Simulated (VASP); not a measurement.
Given:

```xyz
2
Lattice="0.0000 3.0100 3.0100 3.0100 0.0000 3.0100 3.0100 3.0100 0.0000" Properties=species:S:1:pos:R:3 pbc="T T T"
Sr     0.0000     0.0000     0.0000
S      3.0100     3.0100     3.0100
```

Calculation: PBE GGA, VASP's PBE PAW potentials (set 64) (plane waves; VASP). Run with 400 eV cut-off, 7×7×7 Γ-centred mesh, Gaussian smearing of 0.050 eV, potentials Sr_sv S.

Energy and stress use the plane-wave basis of the starting cell.

The ions, cell shape and volume are relaxed. Predict the relaxed structure.

```xyz
2
Lattice="0.0000 3.0312 3.0312 3.0312 0.0000 3.0312 3.0312 3.0312 0.0000" Properties=species:S:1:pos:R:3 pbc="T T T"
Sr     0.0000     0.0000     0.0000
S      3.0312     3.0312     3.0312
```
Space group Fm-3m (225), at a tolerance of 0.03 Å.

How do energy and volume change from the first to the last step?

The energy (σ→0) changes by -1.9 meV/atom and the volume by +2.1 %, in 3 ionic steps.

The compound is SrS in the rock salt structure. This run relaxes it. Symmetry was kept, so distortions that lower it aren't found.
